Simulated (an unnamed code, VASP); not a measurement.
# CdF2: VASP beside the unnamed code

One calculation is typed for both programs; each brings its own data sets. How far apart do they land? Of the first pair: The structure shown is the end of the unnamed-code relaxation below.

Main program and level: unnamed code; plane waves, with VASP 6.6.1 beside it; PBE.

**1. Set-up**

The cell holds 3 atoms: 1 Cd and 2 F. Its edges and angles: a = 3.553 Å, b = 3.553 Å, c = 27.600 Å, α = 90.0°, β = 90.0°, γ = 120.0°. Vacuum lies along c.

Structure file:

```cif
data_structure
_symmetry_space_group_name_H-M 'P 1'
_symmetry_Int_Tables_number 1
_cell_length_a 3.5530
_cell_length_b 3.5530
_cell_length_c 27.6000
_cell_angle_alpha 90.000
_cell_angle_beta 90.000
_cell_angle_gamma 120.000
_cell_volume 301.75
loop_
_atom_site_label
_atom_site_type_symbol
_atom_site_fract_x
_atom_site_fract_y
_atom_site_fract_z
_atom_site_occupancy
Cd1 Cd 0.00000 0.00000 0.36232 1
F2 F 0.33333 0.66667 0.39835 1
F3 F 0.66667 0.33333 0.32628 1
```

**2. The unnamed code: relaxation, PBE**

The unnamed code runs on its PAW soft_1 files.

This run makes the geometry at which the two programs are then compared.

The input, input.yaml:

```yaml
crystal:
  lattice:
    - [3.5530449904, 0.0, 0.0]
    - [-1.7765224952, 3.0770272225, 0.0]
    - [0.0, 0.0, 27.6]
  atoms:
    - { symbol: Cd, position: [0.0, 0.0, 0.3623188406] }
    - { symbol: F, position: [0.3333333333, 0.6666666667, 0.398354684] }
    - { symbol: F, position: [0.6666666667, 0.3333333333, 0.3262829971] }
  periodic: [true, true, false]
kpoints:
  mp_grid: { grid: [9, 9, 1] }
hamiltonian:
  xc: pbe
  pseudopotentials: { kind: paw, paw: { folder: soft_1 } }
scf:
  occupations: { method: gaussian, width: 0.02 }
output:
  forces: true
  stress: true
  eigenvalues: true
  write_density: true
  write_potential: true
  elf: true
  volumetric_format: npy
relax:
  adjacent_minimum: "off"
  f_tol: 0.005
  max_steps: 80
  cell: { stress_2d_tol: 0.02 }
```

The run is started by

```console
> dft run input.yaml --threads 4 --pin off --max-ram 16384MiB --backend cpu --events-out ev --progress --plain --runs-dir out
```

Numbers of over 12 decimals in the logs are rounded to 6 here.

Log:

```text
Engine: dft, aarch64-unknown-linux-gnu
Pseudopotentials: kind: paw
Pseudopotential: Cd, paw, valence charge 20, recommended cutoff 420 eV (normal), soft_1/Cd.paw
Pseudopotential: F, paw, valence charge 7, recommended cutoff 420 eV (normal), soft_1/F.paw
Functional definition: PBE
  parameter kappa = 0.804
  parameter beta = 0.066725
  exchange = pbe_x(kappa = kappa, mu = beta*pi^2/3)
  correlation = pbe_c(beta = beta)
Crystal: 3 atoms, lattice volume = 301.746 Å³
Basis set: ecut = 420 eV, 5811 PW (Γ), exchange–correlation on 48×48×384 points (8 copies of the dense FFT grid, shifted against one another)
Bands: 21, of which v1, the nominal top of the filled ones, is band 17 counted from 1 (16 counted from 0)
Symmetry: 12 space group operations
Space group: P-3m1 (ITA 164), of the structure as read, at distance tolerance 6.7e-5 Å
k-points: 12 of 81
Non-local potential: Cd, projectors of the file, l = 0: 3, l = 1: 2, l = 2: 2, l = 3: 1
Non-local potential: F, projectors of the file, l = 0: 2, l = 1: 2, l = 2: 1
PAW form: soft (Blöchl's): semilocal exchange-correlation on the pseudo side does not see the compensation charge
PAW one-centre angular grid: Cd, 590 points (default); XC on 64 Gauss nodes
PAW one-centre angular grid: F, 110 points (default); XC on 64 Gauss nodes
Initial density: superposition of atomic densities (neutral atoms: chi_scale 0, normalization atom)
Initial wavefunctions: pseudopotential atomic-orbital guess
Functional: x = pbe(κ = 0.804, μ = 0.219515), c = pbe(β = 0.066725)
SCF iter   1: F=—  HF=-9873.900951 eV  |F-HF|=—  |Δ(HF+E_count)|=         —  Δρ=4.53e-2  dr2=6.17e0  ethr=3.10e-3  ⟨swp⟩=9.4  Hψ=1542  notcnv=0
preconditioner: auto → none  [insulator: Δε(μ)=4.761 eV  Ē_g=15.138 eV  σ=0.020 eV  W_gap=1.00  n_scr=16 (ndim 8)  ℏωp=10.9 eV  f_vac=0.825  D(μ)=0.00/eV (n_scr^D=0)  ε∞_Penn≈1.5]
SCF iter   2: F=—  HF=-9872.589953 eV  |F-HF|=—  |Δ(HF+E_count)|=    1.31e0  Δρ=3.71e-2  dr2=2.02e0  ethr=3.10e-3  ⟨swp⟩=3.9  Hψ=687  notcnv=0
SCF iter   3: F=—  HF=-9872.054070 eV  |F-HF|=—  |Δ(HF+E_count)|=   5.36e-1  Δρ=6.75e-3  dr2=9.85e-2  ethr=3.10e-3  ⟨swp⟩=3.0  Hψ=645  notcnv=0
SCF iter   4: F=—  HF=-9872.036266 eV  |F-HF|=—  |Δ(HF+E_count)|=   1.78e-2  Δρ=1.64e-3  dr2=6.07e-3  ethr=2.90e-4  ⟨swp⟩=3.8  Hψ=626  notcnv=0
SCF iter   5: F=—  HF=-9872.034881 eV  |F-HF|=—  |Δ(HF+E_count)|=   1.39e-3  Δρ=3.26e-4  dr2=1.79e-4  ethr=1.78e-5  ⟨swp⟩=2.9  Hψ=568  notcnv=0
SCF iter   6: F=—  HF=-9872.034831 eV  |F-HF|=—  |Δ(HF+E_count)|=   4.95e-5  Δρ=1.30e-4  dr2=3.79e-5  ethr=5.27e-7  ⟨swp⟩=2.9  Hψ=524  notcnv=0
SCF iter   7: F=—  HF=-9872.034885 eV  |F-HF|=—  |Δ(HF+E_count)|=   5.37e-5  Δρ=3.18e-5  dr2=2.46e-6  ethr=1.11e-7  ⟨swp⟩=3.3  Hψ=494  notcnv=0
iter 8 did not close the SCF: its close was put off until two iterations running show no level that it waits for move by more than its bar (scf_convergence_deferred on its scf_iter line)
SCF iter   8: F=-9872.034885 eV  HF=-9872.034885 eV  |F-HF|=1.16e-8  |Δ(HF+E_count)|=   2.23e-7  Δρ=3.72e-6  dr2=2.53e-8  ethr=2.94e-10  ⟨swp⟩=13.9  Hψ=2836  notcnv=0
SCF iter   9: F=-9872.034885 eV  HF=-9872.034885 eV  |F-HF|=4.44e-10  |Δ(HF+E_count)|=  4.73e-10  Δρ=5.42e-7  dr2=7.49e-10  ethr=7.45e-11  ⟨swp⟩=7.3  Hψ=1696  notcnv=0
SCF 1 converged in 9 iterations: F = -9872.034885 eV  dr2 = 7.49e-10
  greatest PAW one-centre occupation: 1.000 electrons in one spin orbital (limit 2), on the Cd atom at site 0 (counted from 0), in its partial waves of l = 1
relax step   1: F+E_penalty+E_count = -9872.03488484 eV  Δ(F+E_penalty+E_count) = +0.000e0 eV  max|allowed force component| = 1.731e-4 eV/Å  Δτ_max = 0.0000 Å  P = +0.013 N/m  Ω = 301.746 Å³  fix = [c, alpha, beta]  reactions: c +0.000 N/m  (9 SCF iters, dr2 threshold 1.00e-7 eV, accepted)
Initial density: handed on by an earlier stage of this run
Initial wavefunctions: pseudopotential atomic-orbital guess (no wavefunctions were taken with the density)
iter 1 solved again at ethr=8.50e-7 eV; its pass at ethr=3.10e-3 eV (dr2=2.89e-4 eV) is discarded
SCF iter   1: F=—  HF=-9872.034836 eV  |F-HF|=—  |Δ(HF+E_count)|=         —  Δρ=8.95e-7  dr2=1.16e-9  ethr=8.50e-7  ⟨swp⟩=4.3  Hψ=2623  notcnv=0
eigensolver tolerance schedule: the retry pair's looser diagonalisation over-reported the residual by 248513.00 of it (diagonalisation noise at an unbounded share of the residual, at the tolerance the schedule requests for it); recorded, not acted on — ethr = c·dr2/N_el stays at c = 1.0e-1
preconditioner: auto → none  [insulator: Δε(μ)=3.869 eV  Ē_g=14.523 eV  σ=0.020 eV  W_gap=1.00  n_scr=16 (ndim 8)  ℏωp=10.9 eV  f_vac=0.835  D(μ)=0.00/eV (n_scr^D=0)  ε∞_Penn≈1.6]
SCF iter   2: F=—  HF=-9872.034885 eV  |F-HF|=—  |Δ(HF+E_count)|=   4.87e-5  Δρ=5.25e-7  dr2=4.28e-10  ethr=3.42e-12  ⟨swp⟩=6.0  Hψ=1080  notcnv=0
SCF iter   3: F=—  HF=-9872.034885 eV  |F-HF|=—  |Δ(HF+E_count)|=  1.42e-10  Δρ=2.31e-7  dr2=5.04e-11  ethr=1.26e-12  ⟨swp⟩=2.2  Hψ=420  notcnv=0
SCF iter   4: F=—  HF=-9872.034885 eV  |F-HF|=—  |Δ(HF+E_count)|=  6.18e-11  Δρ=1.10e-7  dr2=1.24e-11  ethr=1.00e-12  ⟨swp⟩=1.3  Hψ=260  notcnv=0
SCF iter   5: F=—  HF=-9872.034885 eV  |F-HF|=—  |Δ(HF+E_count)|=  5.09e-11  Δρ=7.04e-8  dr2=8.07e-12  ethr=1.00e-12  ⟨swp⟩=11.7  Hψ=1748  notcnv=0
SCF iter   6: F=-9872.034885 eV  HF=-9872.034885 eV  |F-HF|=1.46e-11  |Δ(HF+E_count)|=  1.09e-11  Δρ=2.44e-8  dr2=9.16e-13  ethr=1.00e-12  ⟨swp⟩=5.1  Hψ=1154  notcnv=0
SCF 2 converged in 6 iterations: F = -9872.034885 eV  dr2 = 9.16e-13
relax step   2: F+E_penalty+E_count = -9872.03488484 eV  Δ(F+E_penalty+E_count) = -3.856e-10 eV  max|allowed force component| = 1.772e-4 eV/Å  Δτ_max = 0.0000 Å  P = +0.013 N/m  Ω = 301.746 Å³  fix = [c, alpha, beta]  reactions: c +0.000 N/m  stress off target by 1.29e-2 N/m on what of the cell is left free  SCF on the basis re-selected at this cell (its energy is not comparable with the rows above)  (6 SCF iters)
basis re-selected at this cell: Δ(F+E_penalty+E_count) = -3.856e-10 eV, ΔP = -0.000 N/m vs the last step (what re-selecting the basis moved, of the pressure what is left beyond the Pulay correction that the steps carried, after the strain that the cell walked since its last selection, with what the two solves' SCF thresholds leave and, on support functions, any second-order correction that the steps lacked; it is no  [...]
WARN: The output density's exchange-correlation potential varies sharply where the density is thin. Do not read a vacuum level from v_tot or v_xc, or from such a field of the output density. On a cell that repeats whose density bears no net charge and no dipole along the vacuum's axis use v_es (v_loc + v_h of the components); under efield.dipole_correction with no amplitude use v_es + v_field, which holds any externa [...]
SCF converged after 6 iterations
Free energy (F): -9872.034885 eV
Harris-Foulkes:  -9872.034885 eV  (|F-HF|=1.46e-11)
Internal energy: -9872.034885 eV  (E = F + TS)
E sigma→0 (E₀):  -9872.034885 eV
Fermi energy:    -6.858288 eV
--- Per-component energies (eV) ---
  E_band       = -994.712471
  E_kinetic    = 833.838711
  E_local      = -61869.925108  (includes V_loc(G=0)·N_el)
  E_nonlocal   = 297.887377
  E_hartree    = 30421.012020
  E_xc         = -308.951514
  E_vxc        = -391.350260  (∫ρ·V_xc dr)
  E_paw        = -4511.793364  (= ΣΔE_a)
  E_vpaw       = -707.188944  (= ΣTr[D̂ρ^β])
  E_aug_tail   = 0.001755  (compensation charges beyond the density's cutoff)
  E_ewald      = 25265.895238
  E_smearing   = -0.000000  (= −TS)
  E_closure    = -0.000000  (closes the sum)
  Σ components = -9872.034885   (vs F -9872.034885, Δ=0.00e0)
--- Forces (eV/Å), atoms counted from 1 ---
  atom   1  Cd     0.00000000     0.00000000     0.00000000
  atom   2  F      0.00000000    -0.00000000     0.00017721
  atom   3  F      0.00000000     0.00000000    -0.00017721
  max |Σ_I F_I| component: 1.16e-18 eV/Å
--- 2D stress c σ (N/m, compression-positive) ---
        0.012861       0.000000       0.000000
        0.000000       0.012861       0.000000
        0.000000       0.000000       0.000000
  P = ½ c Tr σ = 0.0129 N/m
--- Band table (eV; the first three rows and the last of 12) ---
  k-point 0: bands = [... 13 lower, -9.9422, -9.5943, -8.7928, -8.7928, -4.9238, -1.5246 (-1.5246°), -0.0904, 0.2120]
  k-point 1: bands = [... 13 lower, -9.9137, -9.5441, -8.9522, -8.8184, -4.5847, -1.2888 (-1.2888°), 0.0924, 0.4154]
  k-point 2: bands = [... 13 lower, -10.0795, -9.4679, -9.2453, -8.8488, -3.7147, -0.6544 (-0.6545°), 0.6308, 1.0159]
  k-point 11: bands = [... 13 lower, -10.5244, -10.2467, -9.0494, -9.0494, -0.9966, 2.0932, 2.3045, 2.3045]
  ° read free of the cell's end (the report's vacuum.weakly_bound_levels)
--- Relaxed structure (1 steps of the walk, 1 accepted, 1 SCFs on fresh bases) ---
  F+E_penalty+E_count = -9872.03488484 eV   max|allowed force component| = 1.772e-4 eV/Å   (the final SCF, on the basis selected at the relaxed cell)
  cell:  # Å, volume = 301.7457 Å³
    - [3.553045, 0.0, 0.0]
    - [-1.776522, 3.077027, 0.0]
    - [0.0, 0.0, 27.6]
  atoms:
    - { symbol: Cd, position: [0.0, 0.0, 0.362319] }
    - { symbol: F, position: [0.333333, 0.666667, 0.398355] }
    - { symbol: F, position: [0.666667, 0.333333, 0.326283] }
```

Wall time 2.9 s (4 threads of Arm Neoverse V2, shared host); peak memory 0.57 GiB.

**3. VASP: single point, PBE, relaxed cell, pair 1**

The same cell, functional, mesh and smearing now go to VASP, with its own data sets.

Lines of VASP's logs that name or quote its potential files are left out.

The input, INCAR:

```
SYSTEM = CdF2
PREC = Accurate
ENCUT = 520
EDIFF = 1E-06
NELM = 120
ISMEAR = 0
SIGMA = 0.02
LREAL = .FALSE.
ALGO = Normal
GGA = PE
NBANDS = 19
LORBIT = 11
LWAVE = .FALSE.
LCHARG = .FALSE.
ISIF = 2
LDIPOL = .TRUE.
IDIPOL = 3
DIPOL = 0.5 0.5 0.362
LVHAR = .TRUE.
LASPH = .TRUE.
GGA_COMPAT = .FALSE.
EFERMI = MIDGAP
NELMDL = -8
KPAR = 2
```

The input, POSCAR:

```
CdF2
1.0
    3.5530449904      0.0000000000      0.0000000000
   -1.7765224952      3.0770272225      0.0000000000
    0.0000000000      0.0000000000     27.6000000000
Cd F
1 2
Direct
    0.0000000000      0.0000000000      0.3623188406
    0.3333333333      0.6666666667      0.3983546840
    0.6666666667      0.3333333333      0.3262829971
```

The input, KPOINTS:

```
Automatic mesh
0
Gamma
9 9 1
0 0 0
```

Potentials, in the order of the species: Cd and F (PBE family, release 64).

The run is started by

```console
> mpirun -np 2 vasp_std
```

Log:

```text
[banner, memory and clock lines left out]
running    2 mpi-ranks, on    1 nodes
 distrk:  each k-point on    1 cores,    2 groups
 distr:  one band on    1 cores,    1 groups

 POSCAR found type information on POSCAR CdF
 POSCAR found :  2 types and       3 ions
 LDA part: xc-table for (Slater+PW92), standard interpolation
 POSCAR, INCAR and KPOINTS ok, starting setup
 FFT: planning ... GRIDC
 FFT: planning ... GRID_SOFT
 FFT: planning ... GRID
 WAVECAR not read
 entering main loop
       N       E                     dE             d eps       ncg     rms          rms(c)
DAV:   1     0.226031879307E+03    0.22603E+03   -0.10305E+04   536   0.101E+03
DAV:   2     0.107620119387E+02   -0.21527E+03   -0.20878E+03   668   0.256E+02
DAV:   3    -0.123020765920E+02   -0.23064E+02   -0.23023E+02   507   0.989E+01
DAV:   4    -0.125864223288E+02   -0.28435E+00   -0.28420E+00   546   0.124E+01
DAV:   5    -0.125884619823E+02   -0.20397E-02   -0.20396E-02   521   0.950E-01
DAV:   6    -0.125884869702E+02   -0.24988E-04   -0.24988E-04   549   0.102E-01
DAV:   7    -0.125884873721E+02   -0.40189E-06   -0.40189E-06   535   0.108E-02
DAV:   8    -0.125884873795E+02   -0.74215E-08   -0.73868E-08   406   0.145E-03    0.103E+01
DAV:   9    -0.106785575764E+02    0.19099E+01   -0.74642E+00   653   0.425E+01    0.745E+00
DAV:  10    -0.107083969413E+02   -0.29839E-01   -0.87312E-01   477   0.871E+00    0.473E+00
DAV:  11    -0.106907611534E+02    0.17636E-01   -0.27584E-01   533   0.443E+00    0.106E+00
DAV:  12    -0.106743822039E+02    0.16379E-01   -0.75667E-02   529   0.275E+00    0.154E-01
DAV:  13    -0.106753294583E+02   -0.94725E-03   -0.55916E-03   512   0.819E-01    0.167E-01
DAV:  14    -0.106755499206E+02   -0.22046E-03   -0.45018E-04   560   0.227E-01    0.672E-02
DAV:  15    -0.106758251493E+02   -0.27523E-03   -0.18865E-04   538   0.110E-01    0.120E-02
DAV:  16    -0.106758820339E+02   -0.56885E-04   -0.49912E-06   574   0.162E-02    0.820E-03
DAV:  17    -0.106760170919E+02   -0.13506E-03   -0.42504E-05   540   0.461E-02    0.540E-03
DAV:  18    -0.106760387482E+02   -0.21656E-04   -0.36826E-06   471   0.151E-02    0.229E-03
DAV:  19    -0.106760658444E+02   -0.27096E-04   -0.65424E-06   507   0.114E-02    0.259E-03
DAV:  20    -0.106760674145E+02   -0.15701E-05   -0.22377E-07   452   0.384E-03    0.885E-04
DAV:  21    -0.106760703203E+02   -0.29058E-05   -0.41736E-07   422   0.306E-03    0.539E-04
DAV:  22    -0.106760706136E+02   -0.29327E-06   -0.27303E-08   441   0.882E-04
   1 F= -.10676071E+02 E0= -.10676071E+02  d E =0.000000E+00
```

OUTCAR, selected parts (step 3):

```text
ion  position               nearest neighbor table
   1  0.000  0.000  0.362-   2 2.28   2 2.28   2 2.28   3 2.28   3 2.28   3 2.28
   2  0.333  0.667  0.398-   1 2.28   1 2.28   1 2.28
   3  0.667  0.333  0.326-   1 2.28   1 2.28   1 2.28

  LATTYP: Found a hexagonal cell.
 ALAT       =     3.5530449904
 C/A-ratio  =     7.7679849466

 Subroutine GETGRP returns: Found 12 space group operations
 (whereof  6 operations were pure point group operations)

The static configuration has the point symmetry C_3v.
 The point group associated with its full space group is D_3d.

 Found     12 irreducible k-points:

   k-points           NKPTS =     12   k-points in BZ     NKDIM =     12   number of bands    NBANDS=     19

   dimension x,y,z NGX =    28 NGY =   28 NGZ =  210
   dimension x,y,z NGXF=    56 NGYF=   56 NGZF=  420

   ENCUT  =  520.0 eV  38.22 Ry    6.18 a.u.   6.61  6.61 51.32*2*pi/ulx,y,z

   NELECT =      26.0000    total number of electrons

 k-points in reciprocal lattice and weights: Automatic mesh
   0.00000000  0.00000000  0.00000000       0.012
   0.11111111 -0.00000000  0.00000000       0.074
   0.22222222  0.00000000  0.00000000       0.074
   0.33333333 -0.00000000  0.00000000       0.074
   0.44444444  0.00000000  0.00000000       0.074
   0.11111111  0.11111111  0.00000000       0.074
   0.22222222  0.11111111  0.00000000       0.148
   0.33333333  0.11111111  0.00000000       0.148
   0.44444444  0.11111111  0.00000000       0.074
   0.22222222  0.22222222  0.00000000       0.074
   0.33333333  0.22222222  0.00000000       0.148
   0.33333333  0.33333333  0.00000000       0.025

 dipolmoment           0.000000      0.000000     -0.000002 electrons x Angstroem

 average (electrostatic) potential at core
       1 -45.6397       2 -84.1805       3 -84.1805

 E-fermi :  -5.9162

 k-point     1 :       0.0000    0.0000    0.0000
  band No.  band energies     occupation
    ...
      9      -8.9749      2.00000
     10      -8.9749      2.00000
     11      -8.6242      2.00000
     12      -7.8373      2.00000
     13      -7.8373      2.00000
     14      -3.9951      0.00000
     15      -0.5763      0.00000
     16       0.8156      0.00000
     17       1.0471      0.00000
     18       1.1495      0.00000
    ...

 k-point     2 :       0.1111   -0.0000    0.0000
  band No.  band energies     occupation
    ...
      9      -9.0186      2.00000
     10      -8.9504      2.00000
     11      -8.5743      2.00000
     12      -7.9960      2.00000
     13      -7.8621      2.00000
     14      -3.6548      0.00000
     15      -0.3400      0.00000
     16       1.0036      0.00000
     17       1.2345      0.00000
     18       1.3518      0.00000
    ...

 k-point     3 :       0.2222    0.0000    0.0000
  band No.  band energies     occupation
    ...
      9      -9.1793      2.00000
     10      -9.1203      2.00000
     11      -8.4976      2.00000
     12      -8.2886      2.00000
     13      -7.8914      2.00000
     14      -2.7829      0.00000
     15       0.2957      0.00000
     16       1.5577      0.00000
     17       1.7958      0.00000
     18       1.9505      0.00000
    ...

  Total        0.2565123      0.2565123      0.0424531      0.0000000      0.0000000      0.0000000
  in kB        1.3620017      1.3620017      0.2254127      0.0000000      0.0000000      0.0000000
  external PRESSURE =       0.9831387 kB  Pullay stress =       0.0000000 kB

  energy-cutoff  :      520.00
  volume of cell :      301.75
      direct lattice vectors                 reciprocal lattice vectors
     3.553044990  0.000000000  0.000000000     0.281448730  0.162494500  0.000000000
    -1.776522495  3.077027222  0.000000000     0.000000000  0.324989000  0.000000000
     0.000000000  0.000000000 27.600000000     0.000000000  0.000000000  0.036231884

 POSITION                                       TOTAL-FORCE (eV/Angst)
 -----------------------------------------------------------------------------------
      0.00000      0.00000     10.00000        -0.000000      0.000000      0.000000
     -0.00000      2.05135     10.99459         0.000000     -0.000000      0.065752
      1.77652      1.02568      9.00541        -0.000000      0.000000     -0.065752
 -----------------------------------------------------------------------------------
    total drift:                                0.000000     -0.000000      0.000118

  FREE ENERGIE OF THE ION-ELECTRON SYSTEM (eV)
  ---------------------------------------------------
  free  energy   TOTEN  =       -10.6760706136 eV

  energy  without entropy=      -10.6760706136  energy(sigma->0) =      -10.67607061

 vacuum level on the upper side and lower side of the slab         0.959         0.959

 total charge
# of ion       s       p       d       tot
------------------------------------------
    1        0.253   0.198   9.680  10.130
    2        1.739   4.319   0.000   6.058
    3        1.739   4.319   0.000   6.058
--------------------------------------------------
tot          3.730   8.836   9.680  22.246

[... 3 further parts left out ...]
```

The run ends at a pressure of 0.10 GPa, with forces up to 0.066 eV/Å.

**4. Comparison**

Known differences besides the potentials themselves: the unnamed code cuts the interaction across the vacuum, VASP repeats the sheet with a dipole correction (LDIPOL); the data sets hold 34 valence electrons in the unnamed code (on its PAW soft_1 files) and 26 in VASP; the cutoff is 420 eV in the unnamed code and 520 eV in VASP. Total energies have different zeros and are not compared.

Both answers:

| quantity | unnamed code | VASP | difference |
| --- | --- | --- | --- |
| gap on the k mesh (eV) | 3.869 | 3.842 | +0.027 |

Forces (eV/Å; atoms numbered as in POSCAR):

| atom | unnamed code x, y, z | VASP x, y, z |
| --- | --- | --- |
| Cd1 | 0.000, 0.000, 0.000 | 0.000, 0.000, 0.000 |
| F2 | 0.000, 0.000, 0.000 | 0.000, 0.000, 0.066 |
| F3 | 0.000, 0.000, 0.000 | 0.000, 0.000, -0.066 |

The forces differ by 31 meV/Å r.m.s., where the r.m.s. force is 0.000 eV/Å in the unnamed code and 0.031 eV/Å in VASP: the atoms lie near their places of rest in the unnamed code, so a percentage would say little (all taken over all components). A gap on the mesh is an upper bound, since the band edges may lie between its points. Where the cell holds vacuum, a pressure given here is an average over it and none of the material.

(Continued in part 2 of 2.)

[Lines on the potential files, build, host, timing and source positions are cut from VASP's logs without a mark.]

[Logs are printed without paths, hosts, clocks, repeated set-up lines and the standing remarks that a program may print on its own settings, such as how far it seeks lower states.]

[Hosts, paths, dates, database ids (printed as entryN), source tags and the programs' standing remarks are cut or masked in the printed files.]

[VASP runs that did not converge can be left out without a line of their own.]
